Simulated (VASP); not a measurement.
These are LDA (Ceperley-Alder, Perdew-Zunger), VASP's LDA PAW potentials (set 64) (plane waves; VASP) values and carry that method's errors.

VASP input:

File POSCAR:
```
Rb2Te
1.0
  0.0000000000   4.1413630575   4.1413630575
  4.1413630575   0.0000000000   4.1413630575
  4.1413630575   4.1413630575   0.0000000000
Rb Te
2 1
Cart
  2.0706815287   2.0706815287   2.0706815287
  6.2120445862   6.2120445862   6.2120445862
  0.0000000000   0.0000000000   0.0000000000
```

**INCAR**
```
ALGO=Normal
EDIFF=1E-7
ENCUT=530
IBRION=6
ISIF=3
ISMEAR=0
LASPH=.True.
LCHARG=.False.
LMAXMIX=4
LREAL=.False.
LWAVE=.False.
NELM=100
NFREE=2
NSW=1
POTIM=0.015
PREC=Accurate
SIGMA=0.05
SYSTEM=Rb2Te
```

**KPOINTS**
```
Regular mesh
0
Gamma
4 4 4
```

POTCAR, in this order: Rb_sv Te (LDA.64 set). Program: vasp_std.

Output of the run:

OUTCAR:
```
 ion  position               nearest neighbor table
   1  0.250  0.250  0.250-   3 3.59   3 3.59   3 3.59   3 3.59   2 4.14   2 4.14   2 4.14   2 4.14
                             2 4.14   2 4.14
   2  0.750  0.750  0.750-   3 3.59   3 3.59   3 3.59   3 3.59   1 4.14   1 4.14   1 4.14   1 4.14
                             1 4.14   1 4.14
   3  0.000  0.000  0.000-   2 3.59   2 3.59   2 3.59   1 3.59   2 3.59   1 3.59   1 3.59   1 3.59
  LATTYP: Found a face centered cubic cell.
 ALAT       =     8.2827261150
 Subroutine PRICEL returns:
 Original cell was already a primitive cell.
 Subroutine GETGRP returns: Found 48 space group operations
The static configuration has the point symmetry O_h .
The dynamic configuration has the point symmetry O_h .
 Subroutine INISYM returns: Found 48 space group operations
 Subroutine IBZKPT returns following result:
 Found      8 irreducible k-points:

 Following reciprocal coordinates:
            Coordinates               Weight
  0.000000  0.000000  0.000000      1.000000
  0.250000  0.000000  0.000000      8.000000
  0.500000  0.000000  0.000000      4.000000
  0.250000  0.250000  0.000000      6.000000
  0.500000  0.250000  0.000000     24.000000
 -0.250000  0.250000  0.000000     12.000000
  0.500000  0.500000  0.000000      3.000000
 -0.250000  0.500000  0.250000      6.000000
 Subroutine IBZKPT_HF returns following result:
   k-points           NKPTS =      8   k-points in BZ     NKDIM =      8   number of bands    NBANDS=     16
   number of dos      NEDOS =    301   number of ions     NIONS =      3
   total plane-waves  NPLWV = 110592
   dimension x,y,z NGX =    48 NGY =   48 NGZ =   48
   dimension x,y,z NGXF=    96 NGYF=   96 NGZF=   96
   ions per type =               2   1
   PREC   = accura    normal or accurate (medium, high low for compatibility)
   ISTART =      0    job   : 0-new  1-cont  2-samecut
   ICHARG =      2    charge: 1-file 2-atom 10-const
   ISPIN  =      1    spin polarized calculation?
   LNONCOLLINEAR =      F non collinear calculations
   LSORBIT =      F    spin-orbit coupling
...
```

**OUTCAR**
```


   1 f  =    2.706286 THz    17.004096 2PiTHz   90.271984 cm-1    11.192295 meV

   2 f  =    2.706286 THz    17.004096 2PiTHz   90.271984 cm-1    11.192295 meV

   3 f  =    2.706286 THz    17.004096 2PiTHz   90.271984 cm-1    11.192295 meV

   4 f  =    2.268019 THz    14.250383 2PiTHz   75.652968 cm-1     9.379768 meV

   5 f  =    2.268019 THz    14.250383 2PiTHz   75.652968 cm-1     9.379768 meV

   6 f  =    2.268019 THz    14.250383 2PiTHz   75.652968 cm-1     9.379768 meV

   7 f/i=    0.000528 THz     0.003315 2PiTHz    0.017597 cm-1     0.002182 meV

   8 f/i=    0.000528 THz     0.003315 2PiTHz    0.017597 cm-1     0.002182 meV

   9 f/i=    0.000528 THz     0.003315 2PiTHz    0.017597 cm-1     0.002182 meV

 ELASTIC MODULI CONTR FROM IONIC RELAXATION (kBar)
 Direction    XX          YY          ZZ          XY          YZ          ZX
 --------------------------------------------------------------------------------
 XX          -0.0000      0.0000      0.0000      0.0000     -0.0000      0.0000
 YY           0.0000     -0.0000      0.0000      0.0000      0.0000     -0.0000
 ZZ           0.0000      0.0000     -0.0000     -0.0000      0.0000      0.0000
 XY           0.0000      0.0000     -0.0000    -43.6956     -0.0000      0.0000
 YZ          -0.0000      0.0000      0.0000     -0.0000    -43.6956      0.0000
 ZX           0.0000     -0.0000      0.0000      0.0000      0.0000    -43.6956
 --------------------------------------------------------------------------------

 TOTAL ELASTIC MODULI (kBar)
 Direction    XX          YY          ZZ          XY          YZ          ZX
 --------------------------------------------------------------------------------
 XX         231.6121    107.1407    107.1407     -0.0000     -0.0000     -0.0000
 YY         107.1407    231.6121    107.1407      0.0000     -0.0000      0.0000
 ZZ         107.1407    107.1407    231.6121     -0.0000      0.0000      0.0000
 XY          -0.0000      0.0000     -0.0000     56.6907     -0.0000      0.0000
 YZ          -0.0000     -0.0000      0.0000     -0.0000     56.6907      0.0000
 ZX          -0.0000      0.0000      0.0000      0.0000      0.0000     56.6907
 --------------------------------------------------------------------------------
```
(Selected blocks of OUTCAR.)

The structure comes from a computed database's Rb2Te entry (Fm-3m); how it stands against other phases isn't given here. It was relaxed first, which changed the volume by -9 %.
